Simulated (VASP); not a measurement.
# MnGeIr (P-6m2) in VASP: single point with PBE

Aim: the single point of MnGeIr with PBE.

Everything below comes from runs of VASP 6.6.1. Logs are shortened: lines on timing, memory, paths and dates and some standing lists are left out, and cuts for length are marked.

### Step 1. The cell of the first run

Symmetry: P-6m2, No. 187, hexagonal system. The conventional cell has a = 4.221 Å, b = 4.221 Å, c = 2.903 Å, α = 90.00°, β = 90.00°, γ = 120.00°. Within 3.7 Å of Mn (site symmetry -6m2) lie 6 Ir at 2.84 Å and 6 Ge at 2.84 Å and 2 Mn at 2.90 Å. Ge (site symmetry -6m2) has 3 Ir at 2.44 Å and 6 Mn at 2.84 Å and 2 Ge at 2.90 Å within 3.2 Å. Ir (site symmetry -6m2) has 3 Ge at 2.44 Å and 6 Mn at 2.84 Å and 2 Ir at 2.90 Å within 3.2 Å.

The cell was generated, and may not be a known phase.

### Step 2. Single point, PBE, collinear spin, ferromagnetic start

INCAR

```
PREC = Accurate
ENCUT = 500
EDIFF = 1E-6
ISMEAR = 0
SIGMA = 0.1
LREAL = False
LASPH = True
NELM = 200
ALGO = Normal
ISIF = 2
LWAVE = False
LCHARG = False
ISPIN = 2
MAGMOM = 3.93 0 0.13
LORBIT = 11
LMAXMIX = 4
GGA = PE
NBANDS = 29
GGA_COMPAT = False
```

KPOINTS

```
regular mesh
0
Gamma
  6 6 6
```

POSCAR

```
MnGeIr
1.0
    4.2212184000      0.0000000000      0.0000000000
   -2.1106092000      3.6556824000      0.0000000000
    0.0000000000      0.0000000000      2.9032893000
Mn Ge Ir
1 1 1
Direct
    0.0000000000      0.0000000000      0.0000000000
    0.6666667000      0.3333333000      0.5000000000
    0.3333333000      0.6666667000      0.5000000000
```

Potentials or basis: VASP PAW PBE potentials, release 64 (Mn_pv, Ge_d, Ir).

Started as:

```
$ cat potpaw_PBE.64/Mn_pv/POTCAR potpaw_PBE.64/Ge_d/POTCAR potpaw_PBE.64/Ir/POTCAR > POTCAR
$ mpirun -np 1 vasp_std > vasp.out
```

OUTCAR:

```text
PREC = Accurate
   ENCUT = 500
   EDIFF = 1E-6
   ISMEAR = 0
   LREAL = False
   LASPH = True
   NELM = 200
   ISIF = 2
   ISPIN = 2
   LORBIT = 11
   GGA = PE

 ion  position               nearest neighbor table
   1  0.000  0.000  0.000-   2 2.84   3 2.84   2 2.84   3 2.84   2 2.84   2 2.84   3 2.84   3 2.84
                             2 2.84   2 2.84   3 2.84   3 2.84
   2  0.667  0.333  0.500-   3 2.44   3 2.44   3 2.44   1 2.84   1 2.84   1 2.84   1 2.84   1 2.84
                             1 2.84
   3  0.333  0.667  0.500-   2 2.44   2 2.44   2 2.44   1 2.84   1 2.84   1 2.84   1 2.84   1 2.84
                             1 2.84

  LATTYP: Found a hexagonal cell.
 ALAT       =     4.2212184000
 C/A-ratio  =     0.6877846690

  Lattice vectors:

 A1 = (   4.2212184000,   0.0000000000,   0.0000000000)
 A2 = (  -2.1106092000,   3.6556824000,   0.0000000000)
 A3 = (   0.0000000000,   0.0000000000,   2.9032893000)

Analysis of symmetry for initial positions (statically):
=====================================================================
 Subroutine PRICEL returns:
 Original cell was already a primitive cell.

 Routine SETGRP: Setting up the symmetry group for a
 hexagonal supercell.

 Subroutine GETGRP returns: Found 12 space group operations
 (whereof 12 operations were pure point group operations)
 out of a pool of 24 trial point group operations.

The static configuration has the point symmetry D_3h.

Analysis of symmetry for dynamics (positions and initial velocities):
=====================================================================
 Subroutine PRICEL returns:
 Original cell was already a primitive cell.

 Routine SETGRP: Setting up the symmetry group for a
 hexagonal supercell.

 Subroutine GETGRP returns: Found 12 space group operations
 (whereof 12 operations were pure point group operations)
 out of a pool of 24 trial point group operations.

The dynamic configuration has the point symmetry D_3h.

Analysis of structural, dynamic, and magnetic symmetry:
=====================================================================
 Subroutine PRICEL returns:
 Original cell was already a primitive cell.

 Routine SETGRP: Setting up the symmetry group for a
 hexagonal supercell.

 Subroutine GETGRP returns: Found 12 space group operations
 (whereof 12 operations were pure point group operations)
 out of a pool of 24 trial point group operations.

The overall configuration has the point symmetry D_3h.

 Subroutine INISYM returns: Found 12 space group operations
 (whereof 12 operations are pure point group operations),
 and found     1 'primitive' translations

----------------------------------------------------------------------------------------

                                     Primitive cell

  volume of cell :      44.8019

  direct lattice vectors                    reciprocal lattice vectors
     4.221218400  0.000000000  0.000000000     0.236898427  0.136773370  0.000000000
    -2.110609200  3.655682400  0.000000000     0.000000000  0.273546739  0.000000000
     0.000000000  0.000000000  2.903289300     0.000000000  0.000000000  0.344436912

  length of vectors
     4.221218400  4.221218427  2.903289300     0.273546741  0.273546739  0.344436912

  position of ions in fractional coordinates (direct lattice)
     0.000000000  0.000000000  0.000000000
     0.666666700  0.333333300  0.500000000
     0.333333300  0.666666700  0.500000000

  ion indices of the primitive-cell ions
   primitive index   ion index
                 1           1
                 2           2
                 3           3

----------------------------------------------------------------------------------------

 KPOINTS: regular mesh

Automatic generation of k-mesh.
 Grid dimensions read from file:
 generate k-points for:    6    6    6

 Generating k-lattice:

  Cartesian coordinates                     Fractional coordinates (reciprocal lattice)
     0.039483071  0.022795562  0.000000000     0.166666667  0.000000000  0.000000000
     0.000000000  0.045591123  0.000000000     0.000000000  0.166666667  0.000000000
     0.000000000  0.000000000  0.057406152     0.000000000  0.000000000  0.166666667

  Length of vectors
     0.045591123  0.045591123  0.057406152

  Shift w.r.t. Gamma in fractional coordinates (k-lattice)
     0.000000000  0.000000000  0.000000000

 Subroutine IBZKPT returns following result:
 ===========================================

 Found     28 irreducible k-points:

 Following reciprocal coordinates:
            Coordinates               Weight
  0.000000  0.000000  0.000000      1.000000
  0.166667  0.000000  0.000000      6.000000
  0.333333  0.000000  0.000000      6.000000
  0.500000  0.000000  0.000000      3.000000
  0.166667  0.166667  0.000000      6.000000
  0.333333  0.166667  0.000000     12.000000
[... 16 lines left out ...]
  0.166667  0.000000  0.500000      6.000000
  0.333333  0.000000  0.500000      6.000000
 [... further k-points ...]
   k-points           NKPTS =     28   k-points in BZ     NKDIM =     28   number of bands    NBANDS=     29
   number of dos      NEDOS =    301   number of ions     NIONS =      3
   total plane-waves  NPLWV =  24576
   dimension x,y,z NGX =    32 NGY =   32 NGZ =   24
   dimension x,y,z NGXF=    64 NGYF=   64 NGZF=   48
   ions per type =               1   1   1
   NGX,Y,Z   is equivalent  to a cutoff of  12.60, 12.60, 13.74 a.u.
   NGXF,Y,Z  is equivalent  to a cutoff of  25.21, 25.21, 27.49 a.u.
 SYSTEM =  unknown system
   PREC   = accura    normal or accurate (medium, high low for compatibility)
   ISTART =      0    job   : 0-new  1-cont  2-samecut
   ICHARG =      2    charge: 1-file 2-atom 10-const
   ISPIN  =      2    spin polarized calculation?
   LNONCOLLINEAR =      F non collinear calculations
   LSORBIT =      F    spin-orbit coupling
   LASPH  =      T    aspherical Exc in radial PAW
   ENCUT  =  500.0 eV  36.75 Ry    6.06 a.u.   7.70  7.70  5.29*2*pi/ulx,y,z
   NELM   =    200;   NELMIN=  2; NELMDL= -5     # of ELM steps
   EDIFF  = 0.1E-05   stopping-criterion for ELM
   LREAL  =      F    real-space projection
   EDIFFG = 0.1E-04   stopping-criterion for IOM
   NSW    =      0    number of steps for IOM
   IBRION =     -1    ionic relax: 0-MD 1-quasi-New 2-CG
   NFREE  =      0    steps in history (QN), initial steepest desc. (CG)
   ISIF   =      2    stress and relaxation
   ISYM   =      2    0-nonsym 1-usesym 2-fastsym
   POTIM  = 0.5000    time-step for ionic-motion
   TEBEG  =    0.0;   TEEND  =   0.0 temperature during run
   PSTRESS=    0.0 pullay stress
   NELECT =      36.0000    total number of electrons
   NUPDOWN=      -1.0000    fix difference up-down
   EMIN   =  10.00;   EMAX   =-10.00  energy-range for DOS
   EFERMI =   0.00;   METHOD = LEGACY
   ISMEAR =     0;   SIGMA  =   0.10  broadening in eV -4-tet -1-fermi 0-gaus
   EFERMI_NEDOS =   21; number of points for ismear=-14 and -15
   IALGO  =     38    algorithm
   IMIX   =      4    mixing-type and parameters
     AMIX     =   0.40;   BMIX     =  1.00
     AMIX_MAG =   1.60;   BMIX_MAG =  1.00
  volume/ion in A,a.u.               =      14.93       100.78
  Fermi-wavevector in a.u.,A,eV,Ry     =   1.521984  2.876133 31.517022  2.316436
  Thomas-Fermi vector in A             =   2.630625
   LORBIT       =     11    0 simple, 1 ext, 2 COOP (PROOUT), +10 PAW based schemes
   GGA     = PE    functional components
   LHFCALC =     F    Hartree Fock is set to
   AEXX    =    0.0000 exact exchange contribution
   IVDW    =     0    specifies the selected vdW correction
   LEPSILON=     F    determine dielectric tensor
   LRPA    =     F    only Hartree local field effects (RPA)
 spin polarized calculation
 Gauss-broadening in eV      SIGMA  =   0.10
  energy-cutoff  :      500.00
  volume of cell :       44.80
 maximum number of plane-waves:      1169
 NGX is ok and might be reduce to    32
   NGX = 15   NGY = 15   NGZ = 11

 number of electron      35.9999988 magnetization       3.6133591

 Free energy of the ion-electron system (eV)
  ---------------------------------------------------
  ext. energy  EPLUGINS =         0.00000000
  ---------------------------------------------------
  free energy    TOTEN  =       -22.91520533 eV

  energy without entropy =      -22.90951267  energy(sigma->0) =      -22.91235900

 E-fermi :   8.5441     XC(G=0): -12.6954

 val. band max:        8.4765084671   @ k =   0.3333   0.0000   0.3333
 cond. band min:       8.6166102501   @ k =   0.3333   0.0000   0.5000
 fundamental gap:      0.1401017830
 Fermi energy:         8.5441072535

 spin component 1

 k-point     1 :       0.0000    0.0000    0.0000
  band No.  band energies     occupation
      1     -41.1725      1.00000
      2     -41.1610      1.00000
      3     -41.1610      1.00000
      4     -16.1729      1.00000
      5     -16.0397      1.00000
      6     -16.0397      1.00000
[... 21 lines left out ...]
     28      25.1195      0.00000
     29      25.3816      0.00000

 k-point     2 :       0.1667    0.0000    0.0000
  band No.  band energies     occupation
      1     -41.1725      1.00000
      2     -41.1613      1.00000
      3     -41.1611      1.00000
      4     -16.1716      1.00000
      5     -16.0399      1.00000
      6     -16.0396      1.00000
[... 21 lines left out ...]
     28      23.2494      0.00000
     29      24.0730      0.00000

 k-point     3 :       0.3333    0.0000    0.0000
  band No.  band energies     occupation
      1     -41.1725      1.00000
      2     -41.1619      1.00000
      3     -41.1611      1.00000
      4     -16.1690      1.00000
      5     -16.0402      1.00000
      6     -16.0393      1.00000
[... 638 lines left out ...]
      5     -16.0839      1.00000
      6     -16.0574      1.00000
[... 21 lines left out ...]
     28      19.6003      0.00000
     29      20.3188      0.00000

 k-point    24 :       0.3333    0.0000    0.5000
  band No.  band energies     occupation
      1     -41.2490      1.00000
      2     -41.1544      1.00000
      3     -41.1542      1.00000
      4     -16.0842      1.00000
      5     -16.0841      1.00000
      6     -16.0542      1.00000
[... 21 lines left out ...]
     28      21.1254      0.00000
     29      22.1587      0.00000

 [... further k-points ...]

 spin component 2

 k-point     1 :       0.0000    0.0000    0.0000
  band No.  band energies     occupation
      1     -37.4191      1.00000
      2     -37.3987      1.00000
      3     -37.3987      1.00000
      4     -16.1940      1.00000
      5     -16.0527      1.00000
      6     -16.0527      1.00000
[... 21 lines left out ...]
     28      25.5050      0.00000
     29      25.5067      0.00000

 k-point     2 :       0.1667    0.0000    0.0000
  band No.  band energies     occupation
      1     -37.4191      1.00000
      2     -37.3991      1.00000
      3     -37.3987      1.00000
      4     -16.1927      1.00000
      5     -16.0529      1.00000
      6     -16.0526      1.00000
[... 21 lines left out ...]
     28      23.6095      0.00000
     29      24.2497      0.00000

 k-point     3 :       0.3333    0.0000    0.0000
  band No.  band energies     occupation
      1     -37.4192      1.00000
      2     -37.4000      1.00000
      3     -37.3988      1.00000
      4     -16.1900      1.00000
      5     -16.0532      1.00000
      6     -16.0523      1.00000
[... 638 lines left out ...]
      5     -16.0971      1.00000
      6     -16.0754      1.00000
[... 21 lines left out ...]
     28      19.9837      0.00000
     29      21.2432      0.00000

 k-point    24 :       0.3333    0.0000    0.5000
  band No.  band energies     occupation
      1     -37.5070      1.00000
      2     -37.3906      1.00000
      3     -37.3903      1.00000
      4     -16.0974      1.00000
      5     -16.0974      1.00000
      6     -16.0722      1.00000
[... 21 lines left out ...]
     28      21.1990      0.00000
     29      22.7443      0.00000

 [... further k-points ...]

------------------------ aborting loop because EDIFF is reached ----------------------------------------

  FORCE on cell =-STRESS in cart. coord.  units (eV):
  Direction    XX          YY          ZZ          XY          YZ          ZX
  --------------------------------------------------------------------------------------
  -------------------------------------------------------------------------------------
  Total        0.0539801      0.0539801      0.0632325      0.0000000      0.0000000     -0.0000000
  in kB        1.9304022      1.9304022      2.2612814      0.0000000      0.0000000     -0.0000000
  external PRESSURE =       2.0406953 kB  Pullay stress =       0.0000000 kB

 VOLUME and BASIS-vectors are now :
 -----------------------------------------------------------------------------
  energy-cutoff  :      500.00
  volume of cell :       44.80
      direct lattice vectors                 reciprocal lattice vectors
     4.221218400  0.000000000  0.000000000     0.236898427  0.136773370  0.000000000
    -2.110609200  3.655682400  0.000000000     0.000000000  0.273546739  0.000000000
     0.000000000  0.000000000  2.903289300     0.000000000  0.000000000  0.344436912

 POSITION                                       TOTAL-FORCE (eV/Angst)
 -----------------------------------------------------------------------------------
      0.00000      0.00000      0.00000         0.000000      0.000000      0.000000
      2.11061      1.21856      1.45164        -0.000000      0.000000      0.000000
     -0.00000      2.43712      1.45164         0.000000      0.000000      0.000000
 -----------------------------------------------------------------------------------
    total drift:                               -0.000100      0.000057      0.000000

  FREE ENERGIE OF THE ION-ELECTRON SYSTEM (eV)
  ---------------------------------------------------
  free  energy   TOTEN  =       -22.9152053261 eV

  energy  without entropy=      -22.9095126688  energy(sigma->0) =      -22.91235900

 total charge

# of ion       s       p       d       tot
------------------------------------------
    1        0.254   6.226   5.011  11.491
    2        1.119   1.232  10.118  12.469
    3        0.651   0.630   7.153   8.434
--------------------------------------------------
tot          2.024   8.088  22.281  32.394

 magnetization (x)

# of ion       s       p       d       tot
------------------------------------------
    1        0.023   0.026   3.484   3.533
    2       -0.007  -0.071   0.006  -0.072
    3       -0.024  -0.049   0.123   0.049
--------------------------------------------------
tot         -0.008  -0.095   3.613   3.511
```

It took 98 s on 1 thread of Intel Xeon 8481C, shared host; peak memory 0.22 GiB.

Results:

```yaml
Free_energy: -22.9152 eV
Pressure: 0.2 GPa
Net_moment: 3.61 μB per cell
Site_moments: Mn +3.53; Ge -0.07; Ir +0.05 μB
Valence_electrons_inside_the_program's_atomic_spheres: Mn 11.49; Ge 12.47; Ir 8.43
```

Caveat: the k points lie up to 0.36 Å⁻¹ apart; spin-orbit coupling is left out, which moves the levels of the heavy elements.
